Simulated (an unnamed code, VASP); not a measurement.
# Zr3C2O2 in two plane-wave programs, part 2 of 2

Aim: how closely do two programs agree when they are given the same cell, functional and k mesh? The cell is taken from a series of runs on this material, whose earlier steps may have relaxed, scaled, displaced or heated it; both programs get it as it stands.

VASP 6.6.1 and the unnamed code.

So far: The starting structure; the unnamed code: single point, LDA; VASP: single point, LDA.

### 3. VASP: single point, LDA (continued)

Level of this step: LDA; plane waves and PAW (O, Zr_sv, C) (VASP).

Numbers of over 12 decimals in the logs are rounded to 6 here.

OUTCAR, selected parts (step 3):

```text
ion  position               nearest neighbor table
   1  0.667  0.333  0.667-   3 2.09   3 2.09   3 2.09
   2  0.667  0.333  0.333-   5 2.09   5 2.09   5 2.09
   3  0.333  0.667  0.626-   1 2.09   1 2.09   1 2.09   6 2.34   6 2.34   6 2.34   4 3.32   4 3.32
                             4 3.32
   4  0.667  0.333  0.500-   6 2.32   7 2.32   7 2.32   6 2.32   7 2.32   6 2.32   5 3.32   3 3.32
                             3 3.32   5 3.32   3 3.32   5 3.32
   5  0.000  0.000  0.374-   2 2.09   2 2.09   2 2.09   7 2.34   7 2.34   7 2.34   4 3.32   4 3.32
                             4 3.32
   6  0.000  0.000  0.562-   4 2.32   4 2.32   4 2.32   3 2.34   3 2.34   3 2.34
   7  0.333  0.667  0.438-   4 2.32   4 2.32   4 2.32   5 2.34   5 2.34   5 2.34

  LATTYP: Found a hexagonal cell.
 ALAT       =     3.2642258002
 C/A-ratio  =     6.6478244240

 Subroutine GETGRP returns: Found 12 space group operations
 (whereof  6 operations were pure point group operations)

The static configuration has the point symmetry C_3v.
 The point group associated with its full space group is D_3d.

 Found     19 irreducible k-points:

   k-points           NKPTS =     19   k-points in BZ     NKDIM =     19   number of bands    NBANDS=     35

   dimension x,y,z NGX =    24 NGY =   24 NGZ =  162
   dimension x,y,z NGXF=    48 NGYF=   48 NGZF=  324

   ENCUT  =  520.0 eV  38.22 Ry    6.18 a.u.   6.07  6.07 40.35*2*pi/ulx,y,z

   NELECT =      56.0000    total number of electrons

 k-points in reciprocal lattice and weights: Automatic mesh
   0.00000000  0.00000000  0.00000000       0.007
   0.08333333  0.00000000  0.00000000       0.042
   0.16666667  0.00000000  0.00000000       0.042
   0.25000000  0.00000000  0.00000000       0.042
   0.33333333  0.00000000  0.00000000       0.042
   0.41666667  0.00000000  0.00000000       0.042
   0.50000000  0.00000000  0.00000000       0.021
   0.08333333  0.08333333  0.00000000       0.042
   0.16666667  0.08333333  0.00000000       0.083
[...]
0.33333333  0.25000000  0.00000000       0.083
   0.33333333  0.33333333  0.00000000       0.014

 average (electrostatic) potential at core
       1 -75.8644       2 -75.8644       3 -82.5053       4 -81.6365       5 -82.5053
       6 -56.8137       7 -56.8137

 E-fermi :   0.6956

 k-point     1 :       0.0000    0.0000    0.0000
  band No.  band energies     occupation
    ...
     22      -4.1956      2.00000
     23      -2.3879      2.00000
     24      -1.1520      2.00000
     25      -1.1520      2.00000
     26       0.1876      1.99992
     27       1.0090      0.00379
     28       1.0090      0.00379
     29       2.2307      0.00000
     30       2.2307      0.00000
     31       2.3601      0.00000
    ...

 k-point     2 :       0.0833    0.0000    0.0000
  band No.  band energies     occupation
    ...
     24      -1.4319      2.00000
     25      -1.1425      2.00000
     26       0.2636      1.99965
     27       0.2968      1.99931
     28       0.6228      1.62212
     29       2.0256      0.00000
     30       2.5961      0.00000
     31       2.7446      0.00000
     32       3.1887      0.00000
     33       3.2202      0.00000
    ...

 k-point     3 :       0.1667    0.0000    0.0000
  band No.  band energies     occupation
    ...
     24      -1.7626      2.00000
     25      -1.1512      2.00000
     26      -0.8015      2.00000
     27       0.0591      1.99999
     28       0.1189      1.99998
     29       1.5785      0.00000
     30       2.9385      0.00000
     31       2.9902      0.00000
     32       3.5221      0.00000
     33       3.8119      0.00000
    ...

  Total        0.2608870      0.2608870      0.1536040      0.0000000      0.0000000     -0.0000000
  in kB        2.0874316      2.0874316      1.2290298      0.0000000      0.0000000     -0.0000000
  external PRESSURE =       1.8012976 kB  Pullay stress =       0.0000000 kB

  energy-cutoff  :      520.00
  volume of cell :      200.24
      direct lattice vectors                 reciprocal lattice vectors
     3.264225800  0.000000000  0.000000000     0.306351356  0.176872038  0.000000000
    -1.632112900  2.826902467  0.000000000     0.000000000  0.353744076  0.000000000
     0.000000000  0.000000000 21.700000000     0.000000000  0.000000000  0.046082949

 POSITION                                       TOTAL-FORCE (eV/Angst)
 -----------------------------------------------------------------------------------
      1.63211      0.94230     14.48466        -0.000000     -0.000000      0.038758
      1.63211      0.94230      7.21534         0.000000      0.000000     -0.038758
      0.00000      1.88460     13.58402        -0.000000     -0.000000     -0.008288
      1.63211      0.94230     10.85000        -0.000000      0.000000     -0.000000
      0.00000      0.00000      8.11598         0.000000      0.000000      0.008288
      0.00000      0.00000     12.19586         0.000000     -0.000000     -0.002430
      0.00000      1.88460      9.50414        -0.000000      0.000000      0.002430
 -----------------------------------------------------------------------------------
    total drift:                               -0.000001      0.000001     -0.000000

  FREE ENERGIE OF THE ION-ELECTRON SYSTEM (eV)
  ---------------------------------------------------
  free  energy   TOTEN  =       -72.6385503846 eV

  energy  without entropy=      -72.6324419674  energy(sigma->0) =      -72.63549618

 total charge
# of ion       s       p       d       tot
------------------------------------------
    1        1.562   3.471   0.000   5.033
    2        1.562   3.471   0.000   5.033
    3        2.187   6.065   1.583   9.836
    4        2.188   6.060   1.674   9.922
    5        2.187   6.065   1.583   9.836
    6        0.874   1.520   0.000   2.393
    7        0.874   1.520   0.000   2.393
--------------------------------------------------
tot         11.433  28.172   4.841  44.446

[... 3 further parts left out ...]
```

### 4. Side by side

Known differences besides the potentials themselves: the cutoff is 420 eV in the unnamed code and 520 eV in VASP; VASP's log shows a relativistic correction to its local exchange, the unnamed code's none. Total energies have different zeros and are not compared.

The largest component of a force difference here is 37 meV/Å. Where the cell holds vacuum, a pressure given here is an average over it and none of the material.

### 5. Results

| Property | Result |
| --- | --- |
| r.m.s. force difference (single point, LDA) | 12 meV/Å |

What this shows: The r.m.s. force difference is 12 meV/Å (single point, LDA), at about the 12 meV/Å picked in this series as the mark of a large difference. How closely two codes agree says nothing of how well the functional describes the real material.

Run times and hardware (LDA, Zr3C2O2, 7 atoms, k-mesh 12×12×1), on shared hosts:

| program | run | cutoff | hardware | wall time |
| --- | --- | --- | --- | --- |
| VASP | SCF | 520 eV | 2 MPI ranks of Intel Xeon Platinum 8559C (Emerald Rapids) | not given |
| unnamed code | SCF, states at listed k-points, fields at the nuclei and DOS | 420 eV | 8 threads of Arm Neoverse V2 | 4.1 s |

[Lines on the potential files, build, host, timing and source positions are cut from VASP's logs without a mark.]

[Logs are printed without paths, hosts, clocks, repeated set-up lines and the standing remarks that a program may print on its own settings, such as how far it seeks lower states.]

[Hosts, paths, dates, database ids (printed as entryN), source tags and the programs' standing remarks are cut or masked in the printed files.]

[VASP runs that did not converge can be left out without a line of their own.]
